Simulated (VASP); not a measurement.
Data:

```xyz
1
Lattice="0.0000 1.9557 1.9557 1.9557 0.0000 1.9557 1.9557 1.9557 0.0000" Properties=species:S:1:pos:R:3 pbc="T T T"
Pd     0.0000     0.0000     0.0000
```

Method: r2SCAN meta-GGA, VASP's PBE PAW potentials (set 64) (plane waves; VASP). Run with 480 eV cut-off, 20×20×20 Γ-centred mesh, first-order Methfessel-Paxton smearing of 0.10 eV, potentials Pd.

Each row applies one change to this cell, which was relaxed at other settings and keeps the small stress of the first row; at a fixed cut-off the stress holds a Pulay part, so it need not integrate to ΔE exactly. Stress is in GPa, positive when the cell is compressed.

| change | ΔE (meV/atom) | σxx | σyy | σzz | largest shear component, with its sign (GPa) | largest force (eV/Å) |
|---|---|---|---|---|---|---|
| none | 0.0 | 0.11 | 0.11 | 0.11 | 0.00 | 0.000 |
| isotropic strain of +0.5 % | 1.8 | -2.56 | -2.56 | -2.56 | 0.00 | 0.000 |
| isotropic strain of -0.5 % | 2.1 | 3.03 | 3.03 | 3.03 | 0.00 | 0.000 |
| isotropic strain of +1.0 % | 7.2 | -4.99 | -4.99 | -4.99 | 0.00 | 0.000 |
| isotropic strain of -1.0 % | 8.4 | 6.21 | 6.21 | 6.21 | 0.00 | 0.000 |
| isotropic strain of +1.5 % | 16.0 | -7.21 | -7.21 | -7.21 | 0.00 | 0.000 |
| isotropic strain of -1.5 % | 19.2 | 9.68 | 9.68 | 9.68 | 0.00 | 0.000 |
| isotropic strain of +2.0 % | (withheld) | (withheld) | (withheld) | (withheld) | (withheld) | (withheld) |
| isotropic strain of -2.0 % | 34.8 | 13.46 | 13.46 | 13.46 | 0.00 | 0.000 |
| isotropic strain of +2.5 % | (withheld) | (withheld) | (withheld) | (withheld) | (withheld) | (withheld) |
| isotropic strain of -2.5 % | 55.5 | 17.57 | 17.57 | 17.57 | 0.00 | 0.000 |
| isotropic strain of +3.0 % | 60.6 | -12.74 | -12.74 | -12.74 | 0.00 | 0.000 |
| isotropic strain of -3.0 % | 81.6 | 22.03 | 22.03 | 22.03 | 0.00 | 0.000 |

Some entries are withheld; supply them.

- isotropic strain of +2.0 %, ΔE (meV/atom): 28.0
- isotropic strain of +2.0 %, σxx: -9.22
- isotropic strain of +2.0 %, σyy: -9.22
- isotropic strain of +2.0 %, σzz: -9.22
- isotropic strain of +2.0 %, largest shear component, with its sign (GPa): 0.00
- isotropic strain of +2.0 %, largest force (eV/Å): 0.000
- isotropic strain of +2.5 %, ΔE (meV/atom): 42.9
- isotropic strain of +2.5 %, σxx: -11.07
- isotropic strain of +2.5 %, σyy: -11.07
- isotropic strain of +2.5 %, σzz: -11.07
- isotropic strain of +2.5 %, largest shear component, with its sign (GPa): 0.00
- isotropic strain of +2.5 %, largest force (eV/Å): 0.000

Failed runs are left out, and for metals the shear rows, which the mesh's noise covers.

The compound is Pd in the fcc structure.
